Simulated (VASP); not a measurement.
Wanted: the native input for a VASP 6.6.1 run.

| Property | Result |
| --- | --- |
| Task | relaxation of cell and atoms |
| Functional | PBE |
| Potentials or basis | VASP PAW PBE potentials, release 64 (Nb_sv, Si, O) |
| Cutoff | 520 eV |
| k mesh | 4 × 4 × 4 |
| Occupations | gaussian, width 0.15 eV |
| Spin | no spin polarisation |
| Further INCAR settings | PREC = Normal; ALGO = Fast; EDIFF = 0.0001; IBRION = 2; EDIFFG = -0.08; NSW = 24; ISIF = 3 |

The structure of NbSiO4 lies in POSCAR:

```
NbSiO4
1.0
    0.0000000000      3.3017620800      3.3017620800
    3.3017620800      0.0000000000      3.3017620800
    3.3017620800      3.3017620800      0.0000000000
Nb Si O
1 1 4
Direct
    0.2500000000      0.2500000000      0.2500000000
    0.0000000000      0.0000000000      0.0000000000
    0.6247546700      0.6247546700      0.1257360000
    0.6247546700      0.1257360000      0.6247546700
    0.1257360000      0.6247546700      0.6247546700
    0.6247546700      0.6247546700      0.6247546700
```

The cell was built by a generator and needn't be a form met in nature.

The input as run:

INCAR

```
SYSTEM = NbSiO4
ALGO     = Fast           ! electronic algorithm
EDIFF    = 1E-4           ! SCF threshold, eV
EDIFFG   = -0.08          ! ionic threshold
ENCUT    = 520            ! plane-wave cutoff, eV
GGA      = PE             ! functional
IBRION   = 2              ! ionic algorithm
ISIF     = 3              ! what is computed and relaxed
ISMEAR   = 0              ! smearing method
LASPH    = .True.         ! aspherical terms in the spheres
LCHARG   = .False.        ! write CHGCAR
LREAL    = .False.        ! projectors in reciprocal space
LWAVE    = .False.        ! write WAVECAR
NELM     = 60             ! most SCF steps
NSW      = 24             ! ionic steps
PREC     = Normal         ! precision mode
SIGMA    = 0.15           ! smearing width, eV
```

KPOINTS

```
k-points
0
Gamma
  4 4 4
  0 0 0
```

Potentials or basis: VASP PAW PBE potentials, release 64 (Nb_sv, Si, O).

Command:

```sh
$ cat potpaw_PBE.64/Nb_sv/POTCAR potpaw_PBE.64/Si/POTCAR potpaw_PBE.64/O/POTCAR > POTCAR
$ mpirun -np 1 vasp_std > vasp.out
```

It gave:

```json
{
 "Relaxed volume": "10.01 Å³/atom",
 "Relaxed cell": "a = 4.395 Å, b = 4.395 Å, c = 4.395 Å, α = 60.00°, β = 60.00°, γ = 60.00°",
 "Space group after relaxing (to 0.05 Å)": "F-43m (No. 216)",
 "Energy gained by relaxing": "152.2 meV/atom",
 "Ionic steps": "3",
 "Pressure after relaxing": "0.2 GPa",
 "Largest force after relaxing": "0.011 eV/Å",
 "Band gap on the k mesh": "none (metal or under the smearing width)"
}
```

Caveat: the k mesh is coarse (spacing up to 0.41 Å⁻¹), so the values aren't converged; the volume moved by over 15 % at a fixed basis, so the end points are rough; an odd number of electrons without spin polarisation forces a metal; a magnetic or distorted state may lie lower; the relaxation stopped at a loose force limit of 0.08 eV/Å, so its end isn't a converged minimum.

Run time: 25 s on 1 thread of Intel(R) Xeon(R) 6975P-C (Granite Rapids), on a shared host, peak memory 0.16 GiB.
